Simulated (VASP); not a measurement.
**WSeS: single point with PBEsol**

Slab: WSeS, a slab with vacuum.

```
S W Se
1.0
     3.14900    0.00000    0.00000
    -1.57450    2.72711    0.00000
     0.00000    0.00000   24.52000
S W Se
1 1 1
Direct
  0.00000 0.00000 0.55298
  0.33333 0.66667 0.61605
  0.00000 0.00000 0.68643
```

The cell was built by a generator and needn't be a form met in nature.

```yaml
Program: VASP 6.6.1
Task: single point
Functional: PBEsol
Potentials_or_basis: VASP PAW PBE potentials, release 64 (S, W_sv, Se)
Cutoff: 520 eV
k_mesh: 12 × 12 × 1
Occupations: gaussian, width 0.04 eV
Spin: non-collinear spin, zero start, spin-orbit coupling
Starting_moments: "[[0.0, 0.0, 0.0], [0.0, 0.0, 0.0], [0.0, 0.0, 0.0]] μB"
Dipole_correction: yes
Further_INCAR_settings: ALGO = Normal; EDIFF = 1e-06; NBANDS = 39
```

| Item | Value |
| --- | --- |
| Largest force | 0.220 eV/Å |
| Net moment | 0.00 μB per cell |
| Valence electrons inside the program's atomic spheres | S 3.71; W 12.12; Se 3.92 |
| Work function of the upper face | 4.46 eV |
| Work function of the lower face | 5.16 eV |

Forces on the atoms (eV/Å):
```
S    0.000  0.000 -0.220
W    0.000  0.000  0.052
Se   0.000  0.000  0.168
```

Moments on the atoms (μB; x, y, z):
```
S   0.00 0.00 0.00
W   0.00 0.00 0.00
Se  0.00 0.00 0.00
```

Wall time 6.6 min on 1 thread of Intel(R) Xeon(R) 6975P-C (Granite Rapids), with other jobs on the host, peak memory 1 GiB.

Caveat: the PAW data sets were made with another functional, which shifts forces and pressure a little.
